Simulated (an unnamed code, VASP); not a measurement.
## Cross-check of CsIn between VASP and the unnamed code

Aim: how closely do two programs agree when they are given the same cell, functional and k mesh? The cell is generated by rule, not measured, and may not be a known phase. The two relaxations start from unlike cells of this crystal (the structure described is the unnamed code's start), so only their ends are compared.

Method: plane waves, with VASP 6.6.1 beside it; PBEsol, in the unnamed code.

The structure was built from a prototype and need not be the compound's stable phase.

## Step 1: The structure

Symmetry: Pmmn, No. 59, orthorhombic system. Conventional cell: a = 5.468 Å, b = 7.733 Å, c = 5.468 Å, α = 90.00°, β = 90.00°, γ = 90.00°. Nearest to Cs lie 6 In at 3.81 to 4.03 Å. Nearest to In lie 6 Cs at 3.81 to 4.03 Å. Farther neighbours are not listed.

As a file:

```cif
data_structure
_symmetry_space_group_name_H-M 'P 1'
_symmetry_Int_Tables_number 1
_cell_length_a 5.4679
_cell_length_b 5.4679
_cell_length_c 7.7327
_cell_angle_alpha 90.000
_cell_angle_beta 90.000
_cell_angle_gamma 90.000
_cell_volume 231.19
loop_
_atom_site_label
_atom_site_type_symbol
_atom_site_fract_x
_atom_site_fract_y
_atom_site_fract_z
_atom_site_occupancy
Cs1 Cs 0.40454 0.50000 0.50000 1
Cs2 Cs 0.09546 0.00000 0.00000 1
In3 In 0.60973 0.50000 0.00000 1
In4 In 0.89027 0.00000 0.50000 1
```

## Step 2: unnamed code: relaxation of cell and atoms, PBEsol

The unnamed code runs on its default PAW (the set named soft_2) files.

The relaxed volume is the usual yardstick between codes: in a stiff, nearly cubic crystal its relative difference is about their pressure difference at one cell divided by the bulk modulus.

Contents of input.yaml:

```yaml
crystal:
  lattice:
    - [0.0, -3.8663539638, -3.8663539638]
    - [0.0, 3.8663539638, -3.8663539638]
    - [7.7327079276, 0.0, 0.0]
  atoms:
    - { symbol: Cs, position: [0.4045354097, 0.5, 0.5] }
    - { symbol: Cs, position: [0.0954645903, 1.0, 0.0] }
    - { symbol: In, position: [0.6097323403, 0.5, 0.0] }
    - { symbol: In, position: [-0.1097323403, 0.0, 0.5] }
kpoints:
  mp_grid: { grid: [8, 8, 6] }
hamiltonian:
  xc: pbesol
scf:
  occupations: { method: methfessel_paxton, width: 0.15 }
output:
  forces: true
  stress: true
  eigenvalues: true
relax:
  adjacent_minimum: "off"
  f_tol: 0.002
  max_steps: 120
  cell: { stress_tol: 0.03 }
```

Run with:

```bash
> dft run input.yaml --threads 4 --pin off --max-ram 7168MiB --backend cpu --events-out ev --progress --plain --runs-dir out
```

Numbers of over 12 decimals in the logs are rounded to 6 here.

What it wrote:

```text
Engine: dft, aarch64-unknown-linux-gnu
Pseudopotentials: kind: paw
Pseudopotential: Cs, paw, valence charge 9, recommended cutoff 420 eV (normal), Cs.paw
Pseudopotential: In, paw, valence charge 13, recommended cutoff 420 eV (normal), In.paw
Functional definition: PBEsol
  exchange = pbesol_x
  correlation = pbesol_c
Crystal: 4 atoms, lattice volume = 231.188 Å³
Basis set: ecut = 420 eV, 4501 PW (Γ), exchange–correlation on 80×80×108 points (8 copies of the dense FFT grid, shifted against one another)
Bands: 27, of which v1, the nominal top of the filled ones, is band 22 counted from 1 (21 counted from 0)
Symmetry: 8 space group operations
Space group: Pmmn (ITA 59), of the structure as read, at distance tolerance 6.1e-5 Å
k-points: 100 of 384
Non-local potential: Cs, projectors of the file, l = 0: 3, l = 1: 2, l = 2: 2, l = 3: 2
Non-local potential: In, projectors of the file, l = 0: 2, l = 1: 2, l = 2: 2, l = 3: 2
PAW form: soft (Blöchl's): semilocal exchange-correlation on the pseudo side does not see the compensation charge
PAW frozen core: Cs, regenerated for the run's functional, and the local potential with it (the file was generated under x = pbe(κ = 0.804, μ = 0.219515), c = pbe(β = 0.066725))
PAW frozen core: In, regenerated for the run's functional, and the local potential with it (the file was generated under x = pbe(κ = 0.804, μ = 0.219515), c = pbe(β = 0.066725))
PAW one-centre angular grid: Cs, 194 points (default); XC on 64 Gauss nodes
PAW one-centre angular grid: In, 590 points (default); XC on 64 Gauss nodes
Initial density: superposition of atomic densities (neutral atoms: chi_scale 0, normalization atom), corrected by the library's trained network
Initial wavefunctions: pseudopotential atomic-orbital guess
Functional: x = pbesol(κ = 0.804, μ = 0.123457), c = pbesol(β = 0.046)
SCF iter   1: F=—  HF=-22220.866960 eV  |F-HF|=—  |Δ(HF+E_count)|=         —  Δρ=2.38e-3  dr2=2.11e-2  ethr=1.77e-3  ⟨swp⟩=8.3  Hψ=12544  notcnv=0
preconditioner: auto → Kerker (q_TF=auto, 2.069 Å⁻¹)  [metal: Δε(μ)=0.020 eV  Ē_g=11.838 eV  σ=0.150 eV  W_gap=0.11  n_scr=36 (ndim 8)  ℏωp=15.4 eV  f_vac=0.000  D(μ)=3.52/eV (n_scr^D=20)]
SCF iter   2: F=—  HF=-22220.861812 eV  |F-HF|=—  |Δ(HF+E_count)|=   5.15e-3  S|Δr|=    0.00e0  Δρ=1.35e-3  dr2=9.90e-3  ethr=4.81e-5  ⟨swp⟩=2.7  Hψ=5529  notcnv=0
SCF iter   3: F=—  HF=-22220.860047 eV  |F-HF|=—  |Δ(HF+E_count)|=   1.76e-3  S|Δr|=    0.00e0  Δρ=4.20e-4  dr2=9.04e-4  ethr=2.25e-5  ⟨swp⟩=2.8  Hψ=4329  notcnv=0
SCF iter   4: F=—  HF=-22220.859978 eV  |F-HF|=—  |Δ(HF+E_count)|=   6.90e-5  S|Δr|=    0.00e0  Δρ=2.27e-4  dr2=1.39e-4  ethr=2.05e-6  ⟨swp⟩=2.0  Hψ=4683  notcnv=0
SCF iter   5: F=—  HF=-22220.859942 eV  |F-HF|=—  |Δ(HF+E_count)|=   3.60e-5  S|Δr|=    0.00e0  Δρ=5.94e-5  dr2=1.03e-5  ethr=3.15e-7  ⟨swp⟩=2.0  Hψ=4758  notcnv=0
SCF iter   6: F=—  HF=-22220.859941 eV  |F-HF|=—  |Δ(HF+E_count)|=   1.75e-6  S|Δr|=    0.00e0  Δρ=1.35e-5  dr2=8.30e-7  ethr=2.33e-8  ⟨swp⟩=2.0  Hψ=4744  notcnv=0
SCF iter   7: F=—  HF=-22220.859941 eV  |F-HF|=—  |Δ(HF+E_count)|=   3.83e-7  S|Δr|=    0.00e0  Δρ=6.06e-6  dr2=1.47e-7  ethr=1.89e-9  ⟨swp⟩=2.0  Hψ=4720  notcnv=0
SCF iter   8: F=-22220.859941 eV  HF=-22220.859941 eV  |F-HF|=3.71e-9  |Δ(HF+E_count)|=   1.25e-8  S|Δr|=    0.00e0  Δρ=2.42e-6  dr2=2.11e-8  ethr=2.27e-10  ⟨swp⟩=7.8  Hψ=13240  notcnv=0
SCF 1 converged in 8 iterations: F = -22220.859941 eV  dr2 = 2.11e-8
  greatest PAW one-centre occupation: 0.982 electrons in one spin orbital (limit 2), on the In atom at site 3 (counted from 0), in its partial waves of l = 2
relax step   1: F+E_penalty+E_count = -22220.85994093 eV  Δ(F+E_penalty+E_count) = +0.000e0 eV  max|allowed force component| = 9.841e-2 eV/Å  Δτ_max = 0.0000 Å  P = -0.540 GPa  Ω = 231.188 Å³  (8 SCF iters, dr2 threshold 1.00e-7 eV, accepted)
[...]
relax step  10: F+E_penalty+E_count = -22221.68772678 eV  Δ(F+E_penalty+E_count) = -6.939e-5 eV  max|allowed force component| = 1.344e-3 eV/Å  Δτ_max = 0.0016 Å  P = -0.003 GPa  Ω = 169.689 Å³  energy of the carried Pulay correction = +3.547e-3 eV  (6 SCF iters, dr2 threshold 2.85e-9 eV, accepted)
[...]
relax step  11: F+E_penalty+E_count = -22221.68774611 eV  Δ(F+E_penalty+E_count) = -1.933e-5 eV  max|allowed force component| = 8.879e-4 eV/Å  Δτ_max = 0.0023 Å  P = +0.004 GPa  Ω = 169.557 Å³  energy of the carried Pulay correction = +3.557e-3 eV  (7 SCF iters, accepted)
[...]
relax step  12: F+E_penalty+E_count = -22221.68635637 eV  Δ(F+E_penalty+E_count) = +1.390e-3 eV  max|allowed force component| = 8.875e-4 eV/Å  Δτ_max = 0.0000 Å  P = -0.003 GPa  Ω = 169.557 Å³  stress off target by 8.34e-3 GPa  SCF on the basis re-selected at this cell (its energy is not comparable with the rows above)  (6 SCF iters)
basis re-selected at this cell: Δ(F+E_penalty+E_count) = +1.390e-3 eV, ΔP = -0.007 GPa vs the last step (what re-selecting the basis moved, of the pressure what is left beyond the Pulay correction that the steps carried, after the strain that the cell walked since its last selection, with what the two solves' SCF thresholds leave and, on support functions, any second-order correction that the steps lacked; it is no measure of the basis error at this ecutwfc). The dense FFT grid was sized anew with the basis: this SCF ran on 36×40×40 points, the steps before it on 40×40×54, so part of this shift can come from that change (see relax.cell in the input reference). [rest of the remark cut]
SCF converged after 6 iterations
Stability not checked: this state was not tested for a lower state beside it, because cold or Methfessel-Paxton smearing, or corrected tetrahedra, fill the levels in a way that the test cannot read (fill_not_monotonic; see scf.lower_state_search)
Free energy (F): -22221.686356 eV
Harris-Foulkes:  -22221.686356 eV  (|F-HF|=2.18e-11)
Internal energy: -22221.688124 eV  (E = F + TS)
E sigma→0 (E₀):  -22221.686798 eV
Entropy (-TS):   0.001768 eV (0.442 meV/atom)
Fermi energy:    6.558416 eV
Step filling:    the computed levels leave a gap of 0.0000 eV = 0.0 smearing widths at the electron count; against every level under it full and every level over it empty, smearing changes F+E_penalty+E_count by +0.971 meV and its σ→0 estimate by +0.529 meV
--- Per-component energies (eV) ---
  E_band       = -225.780775
  E_kinetic    = 766.858874
  E_local      = -3199.269853  (includes V_loc(G=0)·N_el)
  E_nonlocal   = 796.640466
  E_hartree    = 1249.889132
  E_xc         = -772.526744
  E_vxc        = -451.817919  (∫ρ·V_xc dr)
  E_paw        = -18128.129533  (= ΣΔE_a)
  E_vpaw       = -637.970738  (= ΣTr[D̂ρ^β])
  E_aug_tail   = 0.000047  (compensation charges beyond the density's cutoff)
  E_ewald      = -2935.910640
  E_core_change = 0.760125  (= ΣΔE_core)
  E_smearing   = 0.001768  (= −TS)
  E_closure    = 0.000000  (closes the sum)
  Σ components = -22221.686356   (vs F -22221.686356, Δ=0.00e0)
--- Forces (eV/Å), atoms counted from 1 ---
  atom   1  Cs     0.00000000    -0.00041858    -0.00041858
  atom   2  Cs     0.00000000     0.00041858     0.00041858
  atom   3  In     0.00000000     0.00088747     0.00088747
  atom   4  In     0.00000000    -0.00088747    -0.00088747
  max |Σ_I F_I| component: 2.17e-19 eV/Å
--- Stress (GPa, compression-positive) ---
       -0.008342      -0.000000       0.000000
       -0.000000       0.000194      -0.002982
        0.000000      -0.002982       0.000194
  P = ⅓ Tr σ = -0.0027 GPa (-0.027 kbar)
--- Band table (eV; the first three rows and the last of 100) ---
  k-point 0: bands = [... 18 lower, 0.5918, 2.6048, 6.7814, 6.7999, 7.7092, 7.7822, 8.6045, 8.6619, ... 1 higher]
  k-point 1: bands = [... 18 lower, 0.7694, 2.5438, 6.5282, 6.9141, 7.6511, 7.9143, 8.0731, 8.5679, ... 1 higher]
  k-point 2: bands = [... 18 lower, 1.2165, 2.2738, 6.4749, 7.2426, 7.4189, 7.5374, 7.8512, 8.2619, ... 1 higher]
  k-point 99: bands = [... 18 lower, 1.7150, 1.7150, 6.2269, 6.2269, 7.4120, 7.4120, 8.5133, 8.5133, ... 1 higher]
--- Relaxed structure (11 steps of the walk, 11 accepted, 1 SCFs on fresh bases) ---
  F+E_penalty+E_count = -22221.68635637 eV   max|allowed force component| = 8.875e-4 eV/Å   (the final SCF, on the basis selected at the relaxed cell)
  cell:  # Å, volume = 169.5566 Å³
    - [0, -3.728122, -3.728122]
    - [0, 4.003368, -4.003368]
    - [5.680272, 0, 0]
  atoms:
    - { symbol: Cs, position: [0.249884, 0.5, 0.5] }
    - { symbol: Cs, position: [0.250116, 1.0, 0] }
    - { symbol: In, position: [0.750164, 0.500000, 0] }
    - { symbol: In, position: [-0.250164, 0.0, 0.5] }
```

The job ended after 95 s (4 threads of Arm Neoverse V2, shared host; peak memory 0.9 GiB).

(Part 1 of 2 ends here.)

[Lines on the potential files, build, host, timing and source positions are cut from VASP's logs without a mark.]

[Logs are printed without paths, hosts, clocks, repeated set-up lines and the standing remarks that a program may print on its own settings, such as how far it seeks lower states.]

[Hosts, paths, dates, database ids (printed as entryN), source tags and the programs' standing remarks are cut or masked in the printed files.]

[VASP runs that did not converge can be left out without a line of their own.]
